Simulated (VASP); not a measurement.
Here is the system:

```yaml
crystal:
  lattice:
    - [3.23476, 0.00000, 0.00000]
    - [-1.61738, 2.80138, 0.00000]
    - [0.00000, 0.00000, 3.18228]
  atoms:
    - { symbol: Mo, position: [0.99681, 0.99307, 0.99351] }
    - { symbol: P, position: [0.33652, 0.67360, 0.50649] }
```

Computed with PBE GGA, VASP's PBE PAW potentials (set 64) (plane waves; VASP). Numerical set-up: 300 eV cut-off, 9×9×8 Γ-centred mesh, Gaussian smearing of 0.27 eV, potentials Mo_sv P.

At this cut-off the stress carries a Pulay error, which pulls relaxed volumes low.

**Question.** Predict the energy per atom (σ→0), pressure.

**Answer.** 
| Item | Value |
|---|---|
| energy per atom (σ→0) | -8.817 eV/atom |
| pressure | 2.01 GPa |

Only differences to runs with the same potentials and settings are physical.

The structure comes from a computed database's MoP entry; how it stands against other phases isn't given here. The cell was not relaxed at this level, atoms are displaced from their ideal sites. The electron count is odd and the run is not spin-polarised, which forces a metal.
